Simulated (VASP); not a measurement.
OSZICAR of a VASP run on TiSe2 (1T layered):

**OSZICAR**
```
       N       E                     dE             d eps       ncg     rms          rms(c)
DAV:   1     0.207270475357E+03    0.20727E+03   -0.11682E+04  1600   0.148E+03
DAV:   2     0.560626456238E+01   -0.20166E+03   -0.19972E+03  1712   0.374E+02
DAV:   3    -0.149128411040E+02   -0.20519E+02   -0.20168E+02  2504   0.105E+02
DAV:   4    -0.154833094586E+02   -0.57047E+00   -0.57025E+00  1976   0.183E+01
DAV:   5    -0.155072529405E+02   -0.23943E-01   -0.23942E-01  2544   0.313E+00    0.128E+01
DAV:   6    -0.142650071604E+02    0.12422E+01   -0.45415E+01  2160   0.490E+01    0.111E+01
DAV:   7    -0.129006761833E+02    0.13643E+01   -0.27968E+01  2264   0.351E+01    0.492E+00
DAV:   8    -0.126666171526E+02    0.23406E+00   -0.35537E+00  1992   0.144E+01    0.187E+00
DAV:   9    -0.126278907787E+02    0.38726E-01   -0.35276E-01  2008   0.460E+00    0.428E-01
DAV:  10    -0.126289577330E+02   -0.10670E-02   -0.20740E-02  1968   0.122E+00    0.213E-01
DAV:  11    -0.126290791258E+02   -0.12139E-03   -0.13142E-02  2320   0.769E-01    0.149E-01
DAV:  12    -0.126287006961E+02    0.37843E-03   -0.21209E-03  2176   0.315E-01    0.378E-02
DAV:  13    -0.126287032303E+02   -0.25343E-05   -0.53819E-05  1816   0.561E-02    0.196E-02
DAV:  14    -0.126286973690E+02    0.58613E-05   -0.41978E-05  2320   0.425E-02    0.362E-03
DAV:  15    -0.126286977214E+02   -0.35240E-06   -0.14144E-06  1368   0.959E-03
   1 F= -.12628698E+02 E0= -.12628716E+02  d E =-.126287E+02
       N       E                     dE             d eps       ncg     rms          rms(c)
DAV:   1    -0.127080522697E+02   -0.79355E-01   -0.21069E+00  2000   0.180E+01    0.256E+00
DAV:   2    -0.126921782700E+02    0.15874E-01   -0.12855E+00  1920   0.993E+00    0.149E+00
DAV:   3    -0.126344222624E+02    0.57756E-01   -0.55878E-01  2160   0.485E+00    0.637E-01
DAV:   4    -0.126288060905E+02    0.56162E-02   -0.47586E-02  1792   0.198E+00    0.146E-01
DAV:   5    -0.126297220423E+02   -0.91595E-03   -0.41312E-03  2088   0.416E-01    0.123E-01
DAV:   6    -0.126301871357E+02   -0.46509E-03   -0.97034E-04  2672   0.158E-01    0.881E-02
DAV:   7    -0.126303645368E+02   -0.17740E-03   -0.37675E-04  1944   0.152E-01    0.239E-02
DAV:   8    -0.126303606434E+02    0.38934E-05   -0.11178E-04  1936   0.717E-02    0.168E-02
DAV:   9    -0.126303624611E+02   -0.18177E-05   -0.13754E-05  1712   0.303E-02    0.387E-03
DAV:  10    -0.126303625531E+02   -0.91987E-07   -0.10158E-06  1160   0.675E-03
   2 F= -.12630363E+02 E0= -.12630331E+02  d E =-.166483E-02
       N       E                     dE             d eps       ncg     rms          rms(c)
DAV:   1    -0.126455329138E+02   -0.15170E-01   -0.36767E-01  2000   0.745E+00    0.105E+00
DAV:   2    -0.126411481649E+02    0.43847E-02   -0.19727E-01  1880   0.395E+00    0.573E-01
DAV:   3    -0.126328300225E+02    0.83181E-02   -0.96653E-02  2120   0.200E+00    0.272E-01
DAV:   4    -0.126317888502E+02    0.10412E-02   -0.88865E-03  1816   0.858E-01    0.666E-02
DAV:   5    -0.126319550650E+02   -0.16621E-03   -0.71891E-04  2056   0.183E-01    0.499E-02
DAV:   6    -0.126320397475E+02   -0.84682E-04   -0.16796E-04  2704   0.625E-02    0.351E-02
DAV:   7    -0.126320740854E+02   -0.34338E-04   -0.72875E-05  1840   0.696E-02    0.136E-02
DAV:   8    -0.126320727684E+02    0.13170E-05   -0.19540E-05  1832   0.361E-02    0.684E-03
DAV:   9    -0.126320737000E+02   -0.93162E-06   -0.21740E-06  1352   0.126E-02
   3 F= -.12632074E+02 E0= -.12632066E+02  d E =-.337598E-02
       N       E                     dE             d eps       ncg     rms          rms(c)
DAV:   1    -0.126369724919E+02   -0.48997E-02   -0.16956E-01  1600   0.469E+00    0.428E-01
DAV:   2    -0.126364981202E+02    0.47437E-03   -0.65735E-02  2032   0.195E+00    0.396E-01
DAV:   3    -0.126337788800E+02    0.27192E-02   -0.26381E-02  2144   0.110E+00    0.146E-01
DAV:   4    -0.126333459948E+02    0.43289E-03   -0.20021E-03  2056   0.349E-01    0.302E-02
DAV:   5    -0.126333501663E+02   -0.41715E-05   -0.11398E-04  1720   0.914E-02    0.190E-02
DAV:   6    -0.126333514976E+02   -0.13314E-05   -0.11374E-05  2456   0.253E-02    0.121E-02
DAV:   7    -0.126333517967E+02   -0.29910E-06   -0.38066E-06  1704   0.169E-02
   4 F= -.12633352E+02 E0= -.12633317E+02  d E =-.127810E-02
       N       E                     dE             d eps       ncg     rms          rms(c)
DAV:   1    -0.126396716729E+02   -0.63202E-02   -0.26560E-01  1600   0.588E+00    0.534E-01
DAV:   2    -0.126386571260E+02    0.10145E-02   -0.99720E-02  2056   0.242E+00    0.482E-01
DAV:   3    -0.126346895727E+02    0.39676E-02   -0.39615E-02  2120   0.135E+00    0.183E-01
DAV:   4    -0.126340086034E+02    0.68097E-03   -0.32833E-03  2112   0.455E-01    0.389E-02
DAV:   5    -0.126340144178E+02   -0.58144E-05   -0.18449E-04  1712   0.118E-01    0.237E-02
DAV:   6    -0.126340165815E+02   -0.21637E-05   -0.17188E-05  2520   0.307E-02    0.153E-02
DAV:   7    -0.126340168810E+02   -0.29952E-06   -0.59913E-06  1840   0.216E-02
   5 F= -.12634017E+02 E0= -.12633929E+02  d E =-.194318E-02
       N       E                     dE             d eps       ncg     rms          rms(c)
DAV:   1    -0.126381710013E+02   -0.41544E-02   -0.13620E-01  1904   0.368E+00    0.493E-01
DAV:   2    -0.126377194630E+02    0.45154E-03   -0.72650E-02  2048   0.219E+00    0.358E-01
DAV:   3    -0.126349704292E+02    0.27490E-02   -0.28664E-02  2080   0.112E+00    0.110E-01
DAV:   4    -0.126347610848E+02    0.20934E-03   -0.18826E-03  2024   0.371E-01    0.419E-02
DAV:   5    -0.126347909683E+02   -0.29884E-04   -0.12889E-04  2064   0.891E-02    0.208E-02
DAV:   6    -0.126348056640E+02   -0.14696E-04   -0.33761E-05  2632   0.258E-02    0.121E-02
DAV:   7    -0.126348100724E+02   -0.44085E-05   -0.58759E-06  1704   0.210E-02    0.327E-03
DAV:   8    -0.126348099364E+02    0.13600E-06   -0.21076E-06  1336   0.950E-03
   6 F= -.12634810E+02 E0= -.12634725E+02  d E =-.793055E-03
       N       E                     dE             d eps       ncg     rms          rms(c)
DAV:   1    -0.126659370637E+02   -0.31127E-01   -0.12269E+00  1904   0.111E+01    0.147E+00
DAV:   2    -0.126620489008E+02    0.38882E-02   -0.63349E-01  2040   0.645E+00    0.111E+00
DAV:   3    -0.126375926599E+02    0.24456E-01   -0.27586E-01  2088   0.345E+00    0.364E-01
DAV:   4    -0.126353228356E+02    0.22698E-02   -0.20655E-02  2080   0.123E+00    0.131E-01
DAV:   5    -0.126355871848E+02   -0.26435E-03   -0.12988E-03  2048   0.297E-01    0.609E-02
DAV:   6    -0.126357177748E+02   -0.13059E-03   -0.29931E-04  2608   0.754E-02    0.381E-02
DAV:   7    -0.126357530321E+02   -0.35257E-04   -0.56793E-05  1912   0.654E-02    0.778E-03
DAV:   8    -0.126357536806E+02   -0.64841E-06   -0.22635E-05  2304   0.292E-02    0.543E-03
DAV:   9    -0.126357542658E+02   -0.58522E-06   -0.22105E-06  1352   0.123E-02
   7 F= -.12635754E+02 E0= -.12635674E+02  d E =-.173738E-02
```

Task: Which electronic solver shows in the log?

Result: It is blocked Davidson (ALGO = Normal, or the opening steps of other solvers). The INCAR had ALGO = Normal.

Task: Can the final energy be trusted as converged?

Result: Self-consistency was reached. It stopped with EDIFF = 1E-6, NELM = 100, NSW = 60 and EDIFFG = -0.02 after 7 ionic steps (vdW-DF-cx, plane waves, VASP's PBE PAW potentials (set 64)).

The compound is TiSe2 in the 1T layered structure. This run relaxes it. Symmetry was kept, so distortions that lower it aren't found. The start is the result of an earlier pass.
